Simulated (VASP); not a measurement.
```
Ag2O
1.0
    4.79157     0.00000     0.00000
    0.00000     4.79157     0.00000
    0.00000     0.00000     4.79157
Ag O
4 2
Cartesian
  3.59367   1.19789   3.59367
  1.19789   3.59367   3.59367
  3.59367   3.59367   1.19789
  1.19789   1.19789   1.19789
  4.79157   0.00000   0.00000
  2.39578   2.39578   2.39578
```

Computed with PBE GGA with D4 dispersion, VASP's PBE PAW potentials (set 64) (plane waves; VASP 6.6.1). Numerical set-up: 520 eV cut-off, 7×7×7 Γ-centred mesh, first-order Methfessel-Paxton smearing of 0.10 eV, potentials Ag O.

Q: Give the stress tensor in GPa (positive for a compressed cell).

A: 
```
-2.09   0.00   0.00
 0.00  -2.09   0.00
 0.00   0.00  -2.09
```
The pressure is its mean diagonal, -2.09 GPa.

The compound is Ag2O in the cuprite structure. This cell is one point of a volume scan, at 1.03 of the reference volume.
